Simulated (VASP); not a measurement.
Input:

```xyz
2
Lattice="4.8151 0.0000 0.0000 -2.4076 4.1700 0.0000 0.0000 0.0000 16.0000" Properties=species:S:1:pos:R:3 pbc="T T T"
Sb     0.0000     0.0000     8.0000
Sb     2.4076     1.3900     8.0000
```

Level of theory: PBEsol GGA, VASP's PBE PAW potentials (set 64) (plane waves; VASP 6.6.1). Numerical set-up: 400 eV cut-off, 8×8×1 Γ-centred mesh, first-order Methfessel-Paxton smearing of 0.10 eV, potentials Sb.

The cell holds a wide vacuum, so values per volume refer to the whole cell.

**Question.** The ions and cell shape at fixed volume are relaxed. Give the cell that the relaxation ends in.

**Answer.** 
```xyz
2
Lattice="4.9544 0.0000 0.0000 -2.4772 4.2906 0.0000 0.0000 0.0000 15.1129" Properties=species:S:1:pos:R:3 pbc="T T T"
Sb     0.0000     0.0000     7.5565
Sb     2.4772     1.4302     7.5565
```

**Question.** How much energy does the relaxation gain?

**Answer.** The energy (σ→0) changes by -34.5 meV/atom, in 4 ionic steps.

The cell is a hypothetical flat honeycomb sheet with vacuum, run without spin polarisation. Symmetry keeps it flat, so the relaxation can't find the buckled form that antimonene prefers. The vacuum shrinks only because the volume is fixed while the sheet widens; c is no property of the sheet.
